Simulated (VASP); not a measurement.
# Na6ZnSn2 (P1) in VASP: a series of runs, part 2 of 2

VASP 6.6.1.

## 4. Single point, PBE

The input, INCAR:

```
SYSTEM = Na6ZnSn2
  PREC = Accurate
  ENCUT = 400
  EDIFF = 1E-6
  ISMEAR = -1
  SIGMA = 0.05
  LREAL = .False.
  LASPH = .True.
  NELM = 120
  ALGO = Normal
  ISIF = 2
  LWAVE = .False.
  LCHARG = .False.
  GGA = PE
  NBANDS = 51
  GGA_COMPAT = .False.
```

The input, KPOINTS:

```
regular mesh
0
Gamma
  3 3 2
  0 0 0
```

The input, POSCAR:

```
Na6ZnSn2
1.0
    0.0085940000      5.6616150000     -0.0955220000
    5.0247490000     -2.8228960000      0.0635150000
    1.2765150000      0.1630300000     -9.3261860000
Sn Zn Na
2 1 6
Direct
    0.1368025777      0.2963165665      0.7631253431
    0.8455066756      0.6734270955      0.2361919689
    0.0194191411      0.9900479415      1.0055429883
    0.5266082075      0.9935392059      0.6955524985
    0.5512118879      0.0456065511      0.2868187315
    0.2328805660      0.5356803384      0.0645573141
    0.6991414113      0.3982104422      0.9473849171
    0.1590234460      0.3785082629      0.4189408955
    0.8144394812      0.6907908900      0.5579651419
```

Potentials or basis: VASP PAW PBE potentials, release 64 (Sn_d, Zn, Na_pv).

On the command line:

```sh
cat potpaw_PBE.64/Sn_d/POTCAR potpaw_PBE.64/Zn/POTCAR potpaw_PBE.64/Na_pv/POTCAR > POTCAR
mpirun -np 1 vasp_std > vasp.out
```

OUTCAR:

```text
SYSTEM = Na6ZnSn2
   PREC = Accurate
   ENCUT = 400
   EDIFF = 1E-6
   ISMEAR = -1
   LREAL = .False.
   LASPH = .True.
   NELM = 120
   ISIF = 2
   GGA = PE

 ion  position               nearest neighbor table
   1  0.137  0.296  0.763-   3 2.59   4 3.14   8 3.22   6 3.22
   2  0.846  0.673  0.236-   3 2.52   9 3.04   6 3.12   5 3.13   7 3.21
   3  0.019  0.990  0.006-   2 2.52   1 2.59   6 2.89
   4  0.527  0.994  0.696-   1 3.14
   5  0.551  0.046  0.287-   2 3.13
   6  0.233  0.536  0.065-   3 2.89   2 3.12   1 3.22
   7  0.699  0.398  0.947-   2 3.21
   8  0.159  0.379  0.419-   1 3.22
   9  0.814  0.691  0.558-   2 3.04

  LATTYP: Found a triclinic cell.
 ALAT       =    13.9091204595
 B/A-ratio  =     0.4154644316
 C/A-ratio  =     1.4002035395
 COS(alpha) =     0.0155065134
 COS(beta)  =     0.6605417397
 COS(gamma) =     0.7415200227

  Lattice vectors:

 A1 = (   8.7901710000,   5.5144080000,   9.2621720000)
 A2 = (   5.0333430000,   2.8387190000,  -0.0320070000)
 A3 = (  -2.5444360000,   5.3355550000,  18.5568500000)

Analysis of symmetry for initial positions (statically):
=====================================================================
 Subroutine PRICEL returns:
 Original cell was already a primitive cell.

 Routine SETGRP: Setting up the symmetry group for a
 triclinic supercell.

 Subroutine GETGRP returns: Found  1 space group operations
 (whereof  1 operations were pure point group operations)
 out of a pool of  2 trial point group operations.

The static configuration has the point symmetry C_1 .

Analysis of symmetry for dynamics (positions and initial velocities):
=====================================================================
 Subroutine PRICEL returns:
 Original cell was already a primitive cell.

 Routine SETGRP: Setting up the symmetry group for a
 triclinic supercell.

 Subroutine GETGRP returns: Found  1 space group operations
 (whereof  1 operations were pure point group operations)
 out of a pool of  2 trial point group operations.

The dynamic configuration has the point symmetry C_1 .

 Subroutine INISYM returns: Found  1 space group operations
 (whereof  1 operations are pure point group operations),
 and found     1 'primitive' translations

----------------------------------------------------------------------------------------

                                     Primitive cell

  volume of cell :     265.5759

  direct lattice vectors                    reciprocal lattice vectors
     0.008594000  5.661615000 -0.095522000     0.099092198  0.176758599  0.016653070
     5.024749000 -2.822896000  0.063515000     0.198759392  0.000157341  0.027207799
     1.276515000  0.163030000 -9.326186000     0.000338693 -0.001809351 -0.107210239

  length of vectors
     5.662427281  5.763755589  9.414553342     0.203322873  0.200613023  0.107226041

  position of ions in fractional coordinates (direct lattice)
     0.136802578  0.296316567  0.763125343
     0.845506676  0.673427096  0.236191969
     0.019419141  0.990047942  0.005542988
     0.526608207  0.993539206  0.695552498
     0.551211888  0.045606551  0.286818731
[... 48 lines left out ...]
  0.333333  0.333333  0.000000      2.000000
 -0.333333  0.333333  0.000000      2.000000
 -0.000000  0.000000  0.500000      1.000000
  0.333333  0.000000  0.500000      2.000000
 -0.000000  0.333333  0.500000      2.000000
  0.333333  0.333333  0.500000      2.000000
 -0.333333  0.333333  0.500000      2.000000
   k-points           NKPTS =     10   k-points in BZ     NKDIM =     10   number of bands    NBANDS=     51
   number of dos      NEDOS =    301   number of ions     NIONS =      9
   total plane-waves  NPLWV = 102400
   dimension x,y,z NGX =    40 NGY =   40 NGZ =   64
   dimension x,y,z NGXF=    80 NGYF=   80 NGZF=  128
   ions per type =               2   1   6
   NGX,Y,Z   is equivalent  to a cutoff of  11.74, 11.54, 11.30 a.u.
   NGXF,Y,Z  is equivalent  to a cutoff of  23.49, 23.07, 22.60 a.u.
 SYSTEM =  Na6ZnSn2
   PREC   = accura    normal or accurate (medium, high low for compatibility)
   ISTART =      0    job   : 0-new  1-cont  2-samecut
   ICHARG =      2    charge: 1-file 2-atom 10-const
   ISPIN  =      1    spin polarized calculation?
   LNONCOLLINEAR =      F non collinear calculations
   LSORBIT =      F    spin-orbit coupling
   LASPH  =      T    aspherical Exc in radial PAW
   ENCUT  =  400.0 eV  29.40 Ry    5.42 a.u.   9.23  9.40 15.35*2*pi/ulx,y,z
   NELM   =    120;   NELMIN=  2; NELMDL= -5     # of ELM steps
   EDIFF  = 0.1E-05   stopping-criterion for ELM
   LREAL  =      F    real-space projection
   EDIFFG = 0.1E-04   stopping-criterion for IOM
   NSW    =      0    number of steps for IOM
   IBRION =     -1    ionic relax: 0-MD 1-quasi-New 2-CG
   NFREE  =      0    steps in history (QN), initial steepest desc. (CG)
   ISIF   =      2    stress and relaxation
   ISYM   =      2    0-nonsym 1-usesym 2-fastsym
   POTIM  = 0.5000    time-step for ionic-motion
   TEBEG  =    0.0;   TEEND  =   0.0 temperature during run
   PSTRESS=    0.0 pullay stress
   NELECT =      82.0000    total number of electrons
   NUPDOWN=      -1.0000    fix difference up-down
   EMIN   =  10.00;   EMAX   =-10.00  energy-range for DOS
   EFERMI =   0.00;   METHOD = LEGACY
   ISMEAR =    -1;   SIGMA  =   0.05  broadening in eV -4-tet -1-fermi 0-gaus
   EFERMI_NEDOS =   21; number of points for ismear=-14 and -15
   IALGO  =     38    algorithm
   IMIX   =      4    mixing-type and parameters
     AMIX     =   0.40;   BMIX     =  1.00
     AMIX_MAG =   1.60;   BMIX_MAG =  1.00
  volume/ion in A,a.u.               =      29.51       199.13
  Fermi-wavevector in a.u.,A,eV,Ry     =   1.106496  2.090975 16.658071  1.224334
  Thomas-Fermi vector in A             =   2.242998
   LORBIT       =      0    0 simple, 1 ext, 2 COOP (PROOUT), +10 PAW based schemes
   GGA     = PE    functional components
   LHFCALC =     F    Hartree Fock is set to
   AEXX    =    0.0000 exact exchange contribution
   IVDW    =     0    specifies the selected vdW correction
   LEPSILON=     F    determine dielectric tensor
   LRPA    =     F    only Hartree local field effects (RPA)
 non-spin polarized calculation
  energy-cutoff  :      400.00
  volume of cell :      265.58
 maximum number of plane-waves:      4844
 NGX is ok and might be reduce to    40
   NGX = 19   NGY = 19   NGZ = 31

 number of electron      82.0000012 magnetization

 Free energy of the ion-electron system (eV)
  ---------------------------------------------------
  ext. energy  EPLUGINS =         0.00000000
  ---------------------------------------------------
  free energy    TOTEN  =       -17.54839808 eV

  energy without entropy =      -17.52024230  energy(sigma->0) =      -17.53432019

 E-fermi :   2.0107     XC(G=0):  -7.7651

 val. band max:        1.9722149607   @ k =   0.0000   0.3333   0.0000
 cond. band min:       2.0647902176   @ k =   0.3333   0.3333   0.0000
 fundamental gap:      0.0925752569
 Fermi energy:         2.0107167938

 k-point     1 :       0.0000    0.0000    0.0000
  band No.  band energies     occupation
      1     -22.8737      2.00000
      2     -22.8536      2.00000
      3     -22.8384      2.00000
      4     -22.8200      2.00000
      5     -22.7941      2.00000
      6     -22.7755      2.00000
[... 529 lines left out ...]
     50       5.9433      0.00000
     51       6.3625      0.00000

------------------------ aborting loop because EDIFF is reached ----------------------------------------

  FORCE on cell =-STRESS in cart. coord.  units (eV):
  Direction    XX          YY          ZZ          XY          YZ          ZX
  --------------------------------------------------------------------------------------
  -------------------------------------------------------------------------------------
  Total        1.9952660     -0.2718817      0.3886378     -0.1642343      0.2810979     -0.5065941
  in kB       12.0371242     -1.6402193      2.3445901     -0.9907998      1.6958195     -3.0562021
  external PRESSURE =       4.2471650 kB  Pullay stress =       0.0000000 kB

 VOLUME and BASIS-vectors are now :
 -----------------------------------------------------------------------------
  energy-cutoff  :      400.00
  volume of cell :      265.58
      direct lattice vectors                 reciprocal lattice vectors
     0.008594000  5.661615000 -0.095522000     0.099092198  0.176758599  0.016653070
     5.024749000 -2.822896000  0.063515000     0.198759392  0.000157341  0.027207799
     1.276515000  0.163030000 -9.326186000     0.000338693 -0.001809351 -0.107210239

 POSITION                                       TOTAL-FORCE (eV/Angst)
 -----------------------------------------------------------------------------------
      2.46423      0.06247     -7.11130         0.039714      0.268130      0.334206
      3.69257      2.92442     -2.24076         0.088669     -0.174584     -0.551794
      4.98198     -2.68395      0.00933         0.010840     -0.047380      0.448331
      5.88469      0.29019     -6.47405        -0.209987     -0.356494     -0.238702
      0.60003      3.03877     -2.72468        -0.155663     -0.152628      0.145752
      2.77607     -0.18316     -0.59029         0.376341      0.359109     -0.060456
      3.21627      2.98861     -8.87698        -0.088030     -0.221073      0.318900
      2.43806     -0.09986     -3.89827        -0.053475      0.191223      0.017177
      4.19030      2.75198     -5.23761        -0.008409      0.133695     -0.413414
 -----------------------------------------------------------------------------------
    total drift:                               -0.002085     -0.000939     -0.001516

  FREE ENERGIE OF THE ION-ELECTRON SYSTEM (eV)
  ---------------------------------------------------
  free  energy   TOTEN  =       -17.5483980804 eV

  energy  without entropy=      -17.5202422968  energy(sigma->0) =      -17.53432019
```

Run time: 81 s. Hardware: 1 thread of Intel Xeon Platinum 8259CL at 2.50GHz (Skylake/Cascade Lake), shared host; peak memory 0.34 GiB.

What came out:

```yaml
Free_energy: -17.5484 eV
Pressure: 0.4 GPa
Largest_force: 0.586 eV/Å
Band_gap_on_the_k_mesh: zero (band 41 reaches 2.09 eV, above the bottom of band 42 at 1.94 eV)
```

Forces in eV/Å, atoms in the order of the input:
```
Sn   0.040  0.268  0.334
Sn   0.089 -0.175 -0.552
Zn   0.011 -0.047  0.448
Na  -0.210 -0.356 -0.239
Na  -0.156 -0.153  0.146
Na   0.376  0.359 -0.060
Na  -0.088 -0.221  0.319
Na  -0.053  0.191  0.017
Na  -0.008  0.134 -0.413
```

Caveat: the k points lie up to 0.43 Å⁻¹ apart; spin-orbit coupling is left out, which moves the levels of the heavy elements.
